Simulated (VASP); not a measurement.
# A VASP study of LaCoPO (LDA + U): structure first, properties next, part 4 of 7

Aim: relax LaCoPO with LDA + U, compute its properties on that cell and hold them against experiment. The start is a computed cell from the Materials Project.

VASP 6.6.1; LDA, DFT+U (Co d 5 eV), spin-polarised from a ferromagnetic start; plane waves and PAW (La, Co, P, O).

Still holding for the runs below: The magnetic state follows from one typed start and may not be the lowest. The k-mesh is coarse for a metal.

So far, moment of the cell, from the last line of the log (μB): step 2 (relaxing cell and atoms (LDA + U)) 1.39; step 3 (second relaxation) 1.39. The relaxed cell has a = 3.908, c = 8.013 Å (conventional setting).

**4. Density, ELF and potential (LDA + U)**

The relaxed cell gets a fresh self-consistent run, on a basis set for its own volume, to fix the density and to check the remaining stress.

INCAR reads:

```
SYSTEM = LaCoPO
PREC = Accurate
ENCUT = 520
EDIFF = 1E-06
NELM = 150
ISMEAR = 0
SIGMA = 0.05
LREAL = .FALSE.
ALGO = Normal
GGA = CA
NBANDS = 46
ISPIN = 2
MAGMOM = 0 0 2 2 0 0 0 0
LDAU = .TRUE.
LDAUTYPE = 2
LDAUL = -1 2 -1 -1
LDAUU = 0 5 0 0
LDAUJ = 0 0 0 0
LDAUPRINT = 1
LASPH = .TRUE.
LMAXMIX = 6
AMIX = 0.2
BMIX = 1E-04
AMIX_MAG = 0.8
BMIX_MAG = 1E-04
LORBIT = 11
LWAVE = .FALSE.
LCHARG = .TRUE.
ISIF = 2
LELF = .TRUE.
LVHAR = .TRUE.
```

POSCAR reads:

```
LaCoPO
1.0
    3.9084862103      0.0000000000      0.0000000000
    0.0000000000      3.9084862103      0.0000000000
    0.0000000000      0.0000000000      8.0129748136
La Co P O
2 2 2 2
Direct
    0.0000000000      0.5000000000      0.8438019325
    0.5000000000      0.0000000000      0.1561980675
    0.5000000000      0.5000000000      0.5000000000
    0.0000000000      0.0000000000      0.5000000000
    0.5000000000      0.0000000000      0.6157386906
    0.0000000000      0.5000000000      0.3842613094
    0.0000000000      0.0000000000      0.0000000000
    0.5000000000      0.5000000000      0.0000000000
```

KPOINTS reads:

```
Automatic mesh
0
Gamma
6 6 3
0 0 0
```

PAW data sets: La, Co, P and O (LDA family, release 64).

The run is started by

```console
mpirun -np 4 vasp_std
```

Log:

```text
[banner, memory and clock lines left out]
running    4 mpi-ranks, on    1 nodes
 distrk:  each k-point on    4 cores,    1 groups
 distr:  one band on    1 cores,    4 groups

 POSCAR found type information on POSCAR LaCoP O
 POSCAR found :  4 types and       8 ions
 LDA part: xc-table for (Slater(with rela. corr.)+CA(PZ))
 , standard interpolation
|                                                                             |
|           W    W    AA    RRRRR   N    N  II  N    N   GGGG   !!!           |
|           W    W   A  A   R    R  NN   N  II  NN   N  G    G  !!!           |
|           W    W  A    A  R    R  N N  N  II  N N  N  G       !!!           |
|           W WW W  AAAAAA  RRRRR   N  N N  II  N  N N  G  GGG   !            |
|           WW  WW  A    A  R   R   N   NN  II  N   NN  G    G                |
|           W    W  A    A  R    R  N    N  II  N    N   GGGG   !!!           |
|                                                                             |
|     The number of bands has been changed from the values supplied in        |
|     The orbitals not found in the WAVECAR file will be initialized with     |
|     random numbers, which is usually adequate. For correlated               |
|     calculations, however, you should redo the groundstate calculation.     |
|     I found NBANDS = 46. Now, NBANDS = 48.                                  |
|                                                                             |

 POSCAR, INCAR and KPOINTS ok, starting setup
 FFT: planning ... GRIDC
 FFT: planning ... GRID_SOFT
 FFT: planning ... GRID
 WAVECAR not read
 entering main loop
       N       E                     dE             d eps       ncg     rms          rms(c)
DAV:   1     0.637152560611E+03    0.63715E+03   -0.22969E+04  4120   0.193E+03
DAV:   2     0.102131215061E+03   -0.53502E+03   -0.46277E+03  4112   0.356E+02
DAV:   3    -0.478876114712E+02   -0.15002E+03   -0.13762E+03  5048   0.188E+02
DAV:   4    -0.653519071769E+02   -0.17464E+02   -0.16829E+02  6672   0.695E+01
DAV:   5    -0.664678425947E+02   -0.11159E+01   -0.11100E+01  6808   0.180E+01    0.274E+01
DAV:   6    -0.622820284451E+02    0.41858E+01   -0.85594E+01  6912   0.681E+01    0.244E+01
DAV:   7    -0.587874675616E+02    0.34946E+01   -0.22271E+01  6448   0.508E+01    0.117E+01
DAV:   8    -0.593624973114E+02   -0.57503E+00   -0.87777E+00  7096   0.154E+01    0.842E+00
DAV:   9    -0.593114195732E+02    0.51078E-01   -0.14439E+00  6632   0.108E+01    0.382E+00
DAV:  10    -0.593298051562E+02   -0.18386E-01   -0.28540E-01  6536   0.341E+00    0.208E+00
DAV:  11    -0.593411998692E+02   -0.11395E-01   -0.15998E-01  6552   0.318E+00    0.649E-01
DAV:  12    -0.593424993985E+02   -0.12995E-02   -0.23934E-02  6840   0.125E+00    0.423E-01
DAV:  13    -0.593453371958E+02   -0.28378E-02   -0.96074E-03  6792   0.630E-01    0.242E-01
DAV:  14    -0.593464138414E+02   -0.10766E-02   -0.32937E-03  6576   0.368E-01    0.156E-01
DAV:  15    -0.593468674857E+02   -0.45364E-03   -0.98213E-04  6848   0.233E-01    0.966E-02
DAV:  16    -0.593470423557E+02   -0.17487E-03   -0.57802E-04  6944   0.163E-01    0.434E-02
DAV:  17    -0.593470753054E+02   -0.32950E-04   -0.14079E-04  6648   0.925E-02    0.241E-02
DAV:  18    -0.593470922226E+02   -0.16917E-04   -0.31032E-05  6792   0.378E-02    0.146E-02
DAV:  19    -0.593470998792E+02   -0.76566E-05   -0.12320E-05  6424   0.273E-02    0.904E-03
DAV:  20    -0.593471016251E+02   -0.17459E-05   -0.34998E-06  3904   0.143E-02    0.406E-03
DAV:  21    -0.593471021648E+02   -0.53975E-06   -0.16964E-06  3240   0.101E-02
   1 F= -.59347102E+02 E0= -.59346549E+02  d E =-.110662E-02  mag=     1.3916
```

The job ended after 94 s (4 MPI ranks of AMD EPYC 7R43, shared host; peak memory 0.68 GiB; 5.7 min of CPU time).

Parts of OUTCAR (step 4):

```text
 Found     20 irreducible k-points:

   k-points           NKPTS =     20   k-points in BZ     NKDIM =     20   number of bands    NBANDS=     48

   NELECT =      62.0000    total number of electrons

atom =   3  type =  2  l = 2

 onsite density matrix

spin component  1

  0.9348 -0.0000  0.0000  0.0000  0.0000
 -0.0000  0.8477  0.0000  0.0000 -0.0000
  0.0000  0.0000  0.8651 -0.0000  0.0000
  0.0000  0.0000 -0.0000  0.8477 -0.0000
  0.0000 -0.0000  0.0000 -0.0000  0.7913

spin component  2

  0.3257 -0.0000  0.0000  0.0000  0.0000
 -0.0000  0.8208 -0.0000  0.0000 -0.0000
  0.0000 -0.0000  0.8028 -0.0000  0.0000
  0.0000  0.0000 -0.0000  0.8208 -0.0000
  0.0000 -0.0000  0.0000 -0.0000  0.7590

 occupancies and eigenvectors

  o =  0.3257  v =  0.0000  0.0000  0.0000  0.0000  0.0000  1.0000  0.0000  0.0000  0.0000  0.0000      0.0000  0.0000  0.0000  0.0000  0.0000  0.0000  0.0000  0.0000  0.0000  0.0000
  o =  0.7590  v =  0.0000  0.0000  0.0000  0.0000  0.0000  0.0000  0.0000  0.0000  0.0000  1.0000      0.0000  0.0000  0.0000  0.0000  0.0000  0.0000  0.0000  0.0000  0.0000  0.0000
  o =  0.7913  v =  0.0000  0.0000  0.0000  0.0000  1.0000  0.0000  0.0000  0.0000  0.0000  0.0000      0.0000  0.0000  0.0000  0.0000  0.0000  0.0000  0.0000  0.0000  0.0000  0.0000
  o =  0.8028  v =  0.0000  0.0000  0.0000  0.0000  0.0000  0.0000  0.0000 -1.0000  0.0000  0.0000      0.0000  0.0000  0.0000  0.0000  0.0000  0.0000  0.0000  0.0000  0.0000  0.0000
  o =  0.8208  v =  0.0000  0.0000  0.0000  0.0000  0.0000  0.0000  0.9999  0.0000 -0.0106 -0.0000      0.0000  0.0000  0.0000  0.0000  0.0000  0.0000  0.0000  0.0000  0.0000  0.0000
  o =  0.8208  v =  0.0000  0.0000  0.0000  0.0000  0.0000  0.0000 -0.0106 -0.0000 -0.9999  0.0000      0.0000  0.0000  0.0000  0.0000  0.0000  0.0000  0.0000  0.0000  0.0000  0.0000
  o =  0.8477  v =  0.0000 -0.0825  0.0000 -0.9966  0.0000  0.0000  0.0000  0.0000  0.0000  0.0000      0.0000  0.0000  0.0000  0.0000  0.0000  0.0000  0.0000  0.0000  0.0000  0.0000
  o =  0.8477  v =  0.0000  0.9966 -0.0000 -0.0825 -0.0000  0.0000  0.0000  0.0000  0.0000  0.0000      0.0000  0.0000  0.0000  0.0000  0.0000  0.0000  0.0000  0.0000  0.0000  0.0000
  o =  0.8651  v =  0.0000  0.0000  1.0000  0.0000 -0.0000  0.0000  0.0000  0.0000  0.0000  0.0000      0.0000  0.0000  0.0000  0.0000  0.0000  0.0000  0.0000  0.0000  0.0000  0.0000
  o =  0.9348  v =  1.0000  0.0000  0.0000  0.0000  0.0000  0.0000  0.0000  0.0000  0.0000  0.0000      0.0000  0.0000  0.0000  0.0000  0.0000  0.0000  0.0000  0.0000  0.0000  0.0000

atom =   4  type =  2  l = 2

 onsite density matrix

spin component  1

  0.9348 -0.0000  0.0000  0.0000 -0.0000
 -0.0000  0.8477  0.0000  0.0000 -0.0000
  0.0000  0.0000  0.8651 -0.0000  0.0000
  0.0000  0.0000 -0.0000  0.8477 -0.0000
 -0.0000 -0.0000  0.0000 -0.0000  0.7913

spin component  2

  0.3257 -0.0000  0.0000 -0.0000  0.0000
 -0.0000  0.8208 -0.0000  0.0000 -0.0000
  0.0000 -0.0000  0.8028 -0.0000  0.0000
 -0.0000  0.0000 -0.0000  0.8208 -0.0000
  0.0000 -0.0000  0.0000 -0.0000  0.7590

 occupancies and eigenvectors

  o =  0.3257  v =  0.0000  0.0000  0.0000  0.0000  0.0000  1.0000  0.0000  0.0000  0.0000  0.0000      0.0000  0.0000  0.0000  0.0000  0.0000  0.0000  0.0000  0.0000  0.0000  0.0000
  o =  0.7590  v =  0.0000  0.0000  0.0000  0.0000  0.0000  0.0000 -0.0000  0.0000  0.0000 -1.0000      0.0000  0.0000  0.0000  0.0000  0.0000  0.0000  0.0000  0.0000  0.0000  0.0000
  o =  0.7913  v =  0.0000 -0.0000 -0.0000  0.0000  1.0000  0.0000  0.0000  0.0000  0.0000  0.0000      0.0000  0.0000  0.0000  0.0000  0.0000  0.0000  0.0000  0.0000  0.0000  0.0000
  o =  0.8028  v =  0.0000  0.0000  0.0000  0.0000  0.0000  0.0000 -0.0000  1.0000  0.0000  0.0000      0.0000  0.0000  0.0000  0.0000  0.0000  0.0000  0.0000  0.0000  0.0000  0.0000
  o =  0.8208  v =  0.0000  0.0000  0.0000  0.0000  0.0000  0.0000  0.0004 -0.0000  1.0000 -0.0000      0.0000  0.0000  0.0000  0.0000  0.0000  0.0000  0.0000  0.0000  0.0000  0.0000
  o =  0.8208  v =  0.0000  0.0000  0.0000  0.0000  0.0000  0.0000  1.0000  0.0000 -0.0004 -0.0000      0.0000  0.0000  0.0000  0.0000  0.0000  0.0000  0.0000  0.0000  0.0000  0.0000
  o =  0.8477  v =  0.0000 -0.0006 -0.0000  1.0000 -0.0000  0.0000  0.0000  0.0000  0.0000  0.0000      0.0000  0.0000  0.0000  0.0000  0.0000  0.0000  0.0000  0.0000  0.0000  0.0000
  o =  0.8477  v =  0.0000  1.0000  0.0000  0.0006  0.0000  0.0000  0.0000  0.0000  0.0000  0.0000      0.0000  0.0000  0.0000  0.0000  0.0000  0.0000  0.0000  0.0000  0.0000  0.0000
  o =  0.8651  v =  0.0000 -0.0000  1.0000  0.0000  0.0000  0.0000  0.0000  0.0000  0.0000  0.0000      0.0000  0.0000  0.0000  0.0000  0.0000  0.0000  0.0000  0.0000  0.0000  0.0000
  o =  0.9348  v =  1.0000  0.0000  0.0000  0.0000  0.0000  0.0000  0.0000  0.0000  0.0000  0.0000      0.0000  0.0000  0.0000  0.0000  0.0000  0.0000  0.0000  0.0000  0.0000  0.0000

 E-fermi :   8.7872

 spin component 1
 k-point     1 :       0.0000    0.0000    0.0000
  band No.  band energies     occupation
    ...
     27       6.4751      1.00000
     28       6.5859      1.00000
     29       7.5065      1.00000
     30       7.5065      1.00000
     31       8.0497      1.00000
     32      10.5663      0.00000
     33      10.7967      0.00000
     34      11.1319      0.00000
     35      11.2203      0.00000
     36      11.2203      0.00000
    ...

 k-point     2 :       0.1667    0.0000    0.0000
  band No.  band energies     occupation
    ...
     27       6.3255      1.00000
     28       6.5553      1.00000
     29       6.9995      1.00000
     30       7.8190      1.00000
     31       8.0832      1.00000
     32      10.1200      0.00000
     33      10.7383      0.00000
     34      10.8833      0.00000
     35      10.9351      0.00000
     36      11.6171      0.00000
    ...

 k-point     3 :       0.3333    0.0000    0.0000
  band No.  band energies     occupation
    ...
     27       6.2656      1.00000
     28       6.3461      1.00000
     29       6.8339      1.00000
     30       7.8462      1.00000
     31       8.5288      1.00000
     32       9.5187      0.00000
     33      10.1537      0.00000
     34      10.2579      0.00000
     35      11.2678      0.00000
     36      11.6080      0.00000
    ...

 k-point     4 :       0.5000    0.0000    0.0000
  band No.  band energies     occupation
    ...
     26       5.6765      1.00000
     27       6.1737      1.00000
     28       6.1737      1.00000
     29       7.2181      1.00000
     30       7.2181      1.00000
     31       9.3366      0.00000
     32       9.3366      0.00000
     33       9.8034      0.00000
     34       9.8034      0.00000
     35      11.4513      0.00000
    ...

  Total        0.0016381      0.0016381     -0.0031362      0.0000000      0.0000000      0.0000000
  in kB        0.0214408      0.0214408     -0.0410490      0.0000000      0.0000000      0.0000000
  external PRESSURE =       0.0006109 kB  Pullay stress =       0.0000000 kB

 POSITION                                       TOTAL-FORCE (eV/Angst)
 -----------------------------------------------------------------------------------
      0.00000      1.95424      6.76136        -0.000000     -0.000000     -0.006779
      1.95424      0.00000      1.25161        -0.000000      0.000000      0.006779
      1.95424      1.95424      4.00649        -0.000000      0.000000      0.000000
      0.00000      0.00000      4.00649         0.000000     -0.000000      0.000000
      1.95424      0.00000      4.93390        -0.000000     -0.000000      0.002925
      0.00000      1.95424      3.07908        -0.000000      0.000000     -0.002925
      0.00000      0.00000      0.00000        -0.000000     -0.000000      0.000000
      1.95424      1.95424      0.00000        -0.000000      0.000000      0.000000
 -----------------------------------------------------------------------------------
    total drift:                                0.000000      0.000000     -0.000000

  FREE ENERGIE OF THE ION-ELECTRON SYSTEM (eV)
  ---------------------------------------------------
  free  energy   TOTEN  =       -59.3471021648 eV

  energy  without entropy=      -59.3459955439  energy(sigma->0) =      -59.34654885

[... 10 parts as in an earlier step ...]

[... 9 further parts left out ...]
```

With spin, VASP writes an ELF for each channel.

Numbers from this step:

* SCF cycles: 21
* bands: 48
* pressure: 6.11e-5 GPa

Valence electrons inside each PAW sphere by angular momentum. Sphere charges, by row:

```
atom  s (e)  p (e)  d (e)  f (e)  tot (e)
 La1   2.04  5.675  0.736  0.272    8.724
 La2   2.04  5.675  0.736  0.272    8.724
 Co3  0.478  0.585  7.772      0    8.835
 Co4  0.478  0.585  7.772      0    8.835
  P5  1.037  1.479      0      0    2.516
  P6  1.037  1.479      0      0    2.516
  O7  1.564  3.471      0      0    5.035
  O8  1.564  3.471      0      0    5.035
```

Spin density in the ac plane at fractional y = 0.000, with atoms of La and Co and P and O within 0.2 Å of it.

Values in units of 1e-1 e/Å³, 24 rows by 14 columns, each cell a mean:
```
 0.0  0.0  0.0  0.0  0.0  0.0  0.0  0.0  0.0  0.0  0.0  0.0  0.0  0.0
 0.0  0.0  0.0  0.0  0.0  0.0  0.0  0.0  0.0  0.0  0.0  0.0  0.0  0.0
 0.0  0.0  0.0  0.0  0.0  0.0  0.0  0.0  0.0  0.0  0.0  0.0  0.0  0.0
 0.0  0.0  0.0  0.0  0.0  0.0  0.0  0.0  0.0  0.0  0.0  0.0  0.0  0.0
 0.0  0.0  0.0  0.0  0.0  0.0  0.0  0.0  0.0  0.0  0.0  0.0  0.0  0.0
 0.0  0.0  0.0  0.0  0.0  0.0  0.0  0.0  0.0  0.0  0.0  0.0  0.0  0.0
 0.0  0.0  0.0  0.0  0.0  0.0  0.0 -0.1  0.0  0.0  0.0  0.0  0.0  0.0
 0.0  0.0  0.0  0.0  0.0  0.0  0.0  0.0  0.0  0.0  0.0  0.0  0.0  0.0
 0.0  0.0  0.0  0.0  0.0  0.0  0.0  0.0  0.0  0.0  0.0  0.0  0.0  0.0
 0.5  0.2  0.0  0.0  0.0  0.0  0.0  0.0  0.0  0.0  0.0  0.0  0.1  0.3
 4.1  2.8  0.7  0.0 -0.1 -0.1 -0.1 -0.1 -0.1 -0.1  0.0  0.1  1.2  3.2
 9.8  7.1  2.0  0.2  0.0 -0.1 -0.1 -0.1 -0.1 -0.1  0.0  0.4  3.5  8.1
 6.9  4.9  1.3  0.1  0.0  0.0  0.0  0.0 -0.1  0.0  0.0  0.2  2.3  5.6
 1.3  0.8  0.1  0.0  0.0  0.0  0.0  0.0  0.0  0.0  0.0  0.0  0.3  1.0
 0.1  0.0  0.0  0.0  0.0  0.0  0.0  0.0  0.0  0.0  0.0  0.0  0.0  0.0
 0.0  0.0  0.0  0.0  0.0  0.0  0.0  0.0  0.0  0.0  0.0  0.0  0.0  0.0
 0.0  0.0  0.0  0.0  0.0  0.0  0.0  0.0  0.0  0.0  0.0  0.0  0.0  0.0
 0.0  0.0  0.0  0.0  0.0  0.0  0.0  0.0  0.0  0.0  0.0  0.0  0.0  0.0
 0.0  0.0  0.0  0.0  0.0  0.0  0.0  0.0  0.0  0.0  0.0  0.0  0.0  0.0
 0.0  0.0  0.0  0.0  0.0  0.0  0.0  0.0  0.0  0.0  0.0  0.0  0.0  0.0
 0.0  0.0  0.0  0.0  0.0  0.0  0.0  0.0  0.0  0.0  0.0  0.0  0.0  0.0
 0.0  0.0  0.0  0.0  0.0  0.0  0.0  0.0  0.0  0.0  0.0  0.0  0.0  0.0
 0.0  0.0  0.0  0.0  0.0  0.0  0.0  0.0  0.0  0.0  0.0  0.0  0.0  0.0
 0.0  0.0  0.0  0.0  0.0  0.0  0.0  0.0  0.0  0.0  0.0  0.0  0.0  0.0
```
Columns run along a (3.9 Å), rows up along c (8.0 Å). Atoms in or near the plane, at fractional coordinates: La at (0.50, 0.16), Co at (0.00, 0.50), P at (0.50, 0.62), O at (0.00, 0.00).

ELF of up spins in the ac plane at fractional y = 0.000, with atoms of La and Co and P and O within 0.2 Å of it. It is the smooth field of the valence electrons, not physical close to the nuclei.

Values, 24 rows by 14 columns, each cell a mean:
```
0.61 0.75 0.81 0.64 0.26 0.07 0.06 0.06 0.05 0.10 0.37 0.72 0.81 0.71
0.80 0.80 0.73 0.53 0.23 0.06 0.03 0.02 0.03 0.09 0.32 0.61 0.77 0.80
0.64 0.60 0.46 0.27 0.11 0.05 0.04 0.04 0.04 0.06 0.15 0.33 0.52 0.61
0.23 0.20 0.13 0.08 0.07 0.12 0.18 0.20 0.16 0.10 0.07 0.09 0.15 0.21
0.06 0.06 0.07 0.12 0.26 0.47 0.60 0.64 0.57 0.40 0.21 0.10 0.06 0.06
0.06 0.08 0.17 0.35 0.59 0.77 0.84 0.86 0.83 0.73 0.53 0.29 0.13 0.08
0.15 0.19 0.35 0.59 0.77 0.86 0.88 0.89 0.88 0.84 0.73 0.52 0.28 0.18
0.23 0.27 0.43 0.66 0.79 0.80 0.74 0.71 0.76 0.80 0.77 0.60 0.36 0.26
0.23 0.24 0.38 0.63 0.76 0.66 0.42 0.30 0.48 0.72 0.75 0.56 0.31 0.24
0.17 0.20 0.31 0.54 0.74 0.65 0.35 0.21 0.43 0.71 0.71 0.46 0.26 0.19
0.02 0.05 0.20 0.42 0.66 0.71 0.57 0.48 0.61 0.73 0.59 0.35 0.14 0.04
0.01 0.01 0.09 0.27 0.46 0.64 0.63 0.61 0.64 0.60 0.40 0.22 0.05 0.00
0.01 0.01 0.09 0.19 0.29 0.45 0.49 0.49 0.49 0.40 0.25 0.16 0.05 0.01
0.09 0.11 0.17 0.18 0.21 0.25 0.26 0.26 0.26 0.24 0.20 0.18 0.15 0.10
0.22 0.22 0.20 0.19 0.16 0.11 0.09 0.08 0.09 0.13 0.17 0.19 0.21 0.22
0.23 0.22 0.19 0.14 0.10 0.09 0.11 0.12 0.11 0.09 0.10 0.15 0.20 0.22
0.19 0.17 0.11 0.10 0.19 0.38 0.49 0.53 0.47 0.31 0.16 0.10 0.13 0.18
0.09 0.07 0.09 0.28 0.62 0.80 0.83 0.83 0.83 0.76 0.53 0.20 0.07 0.07
0.05 0.05 0.16 0.54 0.82 0.85 0.76 0.70 0.79 0.86 0.78 0.41 0.09 0.04
0.11 0.08 0.19 0.61 0.84 0.80 0.56 0.39 0.62 0.84 0.82 0.48 0.11 0.09
0.45 0.30 0.19 0.49 0.80 0.80 0.62 0.50 0.68 0.83 0.75 0.37 0.19 0.35
0.78 0.69 0.40 0.31 0.64 0.84 0.85 0.84 0.85 0.80 0.53 0.28 0.51 0.73
0.73 0.79 0.69 0.35 0.34 0.67 0.83 0.87 0.81 0.56 0.29 0.45 0.77 0.77
0.42 0.67 0.80 0.55 0.21 0.25 0.44 0.53 0.40 0.19 0.27 0.66 0.80 0.61
```
Columns run along a (3.9 Å), rows up along c (8.0 Å). Atoms in or near the plane, at fractional coordinates: La at (0.50, 0.16), Co at (0.00, 0.50), P at (0.50, 0.62), O at (0.00, 0.00).

ELF of down spins in the ac plane at fractional y = 0.000, with atoms of La and Co and P and O within 0.2 Å of it. It is the smooth field of the valence electrons, not physical close to the nuclei.

Ten even steps from '0' (0.00) to '9' (0.90), each cell a mean:
```
68872000014787
88852000003688
76521000001356
22100122110012
00012577642100
00136899985310
12368999997521
23478887888632
22468743578632
12368632477532
00257765676420
00135766764300
00123455543200
01222222222221
22221100111222
22211111101122
21112455531112
00036899985200
00159987898400
10269864699510
43258865798423
87437999985358
88733799863488
47862245422786
```
Columns run along a (3.9 Å), rows up along c (8.0 Å). Atoms in or near the plane, at fractional coordinates: La at (0.50, 0.16), Co at (0.00, 0.50), P at (0.50, 0.62), O at (0.00, 0.00).

In this run the pressure is 0.00 GPa, small enough to go on.

(Continued in part 5 of 7.)

[Lines on the potential files, build, host, timing and source positions are cut from VASP's logs without a mark.]

[Logs are printed without paths, hosts, clocks, repeated set-up lines and the standing remarks that a program may print on its own settings, such as how far it seeks lower states.]

[Hosts, paths, dates, database ids (printed as entryN), source tags and the programs' standing remarks are cut or masked in the printed files.]

[A measured line is paired with the nearest computed mode of its activity, which favours agreement.]

[In band tables of VASP the shares of atoms and orbitals are scaled to a sum of 1 inside the atoms' spheres.]
